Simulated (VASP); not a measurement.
Here is the system:

```yaml
crystal:
  lattice:
    - [3.17683, 0.00000, 0.00000]
    - [-1.58841, 2.75122, 0.00000]
    - [0.00000, 0.00000, 10.31886]
  atoms:
    - { symbol: Mg, position: [0.97888, 0.97367, 0.99469] }
    - { symbol: Mg, position: [0.99739, 0.99065, 0.50085] }
    - { symbol: Mg, position: [0.34214, 0.68482, 0.25402] }
    - { symbol: Mg, position: [0.68158, 0.35086, 0.75044] }
```

All values below come from PBE GGA, VASP's PBE PAW potentials (set 64) (plane waves; VASP). Numerical set-up: 300 eV cut-off, 7×7×2 Γ-centred mesh, Fermi-Dirac smearing of 0.050 eV, potentials Mg.

**Question.** Predict the energy per atom (σ→0), largest force.

**Answer.** 
```yaml
energy per atom (σ→0): -1.508 eV/atom
largest_force: 0.286 eV/Å
```

Total energies compare only between runs with the same potentials, cut-off and functional.

The structure comes from a computed database's Mg entry; how it stands against other phases isn't given here. The cell was not relaxed at this level, atoms are displaced from their ideal sites.
